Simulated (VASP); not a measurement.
Method: PBE GGA with D3 dispersion (Becke-Johnson damping), VASP's PBE PAW potentials (set 64) (plane waves; VASP).

A VASP calculation is set up with these files.

INCAR:
```
# general
SYSTEM  = Cr
PREC    = Accurate
ENCUT   = 520
LREAL   = F
LASPH   = T

# electronic loop
EDIFF   = 1E-7
NELM    = 100
ALGO    = Normal
LMAXMIX = 4

# smearing
ISMEAR  = 1
SIGMA   = 0.1

# functional
GGA     = PE
IVDW    = 12

# spin
ISPIN   = 2
MAGMOM  = 0.9 -0.9

# ions
ISIF    = 2

# output
LWAVE   = F
LCHARG  = F
LORBIT  = 10
```

File KPOINTS:
```
Regular mesh
0
Gamma
  13 13 13
```

File POSCAR:
```
Cr
1
    2.7728591195     0.0000000000     0.0000000000
    0.0000000000     2.7728591195     0.0000000000
    0.0000000000     0.0000000000     2.7728591195
Cr
2
Direct
  1.0000000000   1.0000000000   1.0000000000
  0.5000000000   0.5000000000   0.5000000000
```

POTCAR, in this order: Cr_pv (PBE.64 set). Program: vasp_std.

Task: What does the run give for the energy per atom (σ→0), cell moment, dispersion energy, pressure, band gap (on the k-mesh)?

Result: 
```json
{
  "energy per atom (σ→0)": "-9.992 eV/atom",
  "cell_moment": "0.00 μB",
  "dispersion_energy": "-1.076 eV",
  "band gap (on the k-mesh)": "none (metal, semimetal or under 0.01 eV)",
  "pressure": "15.84 GPa"
}
```

**OSZICAR**
```
...
DAV:  27    -0.189078808614E+02   -0.79318E-05   -0.15875E-04  6448   0.114E-01    0.205E-02
DAV:  28    -0.189078817164E+02   -0.85497E-06   -0.34713E-05  6768   0.426E-02    0.171E-02
DAV:  29    -0.189078820762E+02   -0.35981E-06   -0.18298E-05  6480   0.294E-02    0.117E-02
DAV:  30    -0.189078816627E+02    0.41354E-06   -0.12332E-05  6848   0.370E-02    0.117E-02
DAV:  31    -0.189078819526E+02   -0.28991E-06   -0.61251E-06  6624   0.201E-02    0.551E-03
DAV:  32    -0.189078823591E+02   -0.40655E-06   -0.56432E-05  6920   0.631E-02    0.729E-04
DAV:  33    -0.189078823989E+02   -0.39803E-07   -0.71413E-07  5376   0.880E-03
   1 F= -.19984160E+02 E0= -.19984169E+02  d E =0.258187E-04  mag=     0.0000
```

The crystal is bcc Cr, started in antiferromagnetic order. The site moments fell from ±0.9 to ±0.001 μB, so the results are for a practically non-magnetic state. This cell is one point of a volume scan, at 0.94 of the reference volume.
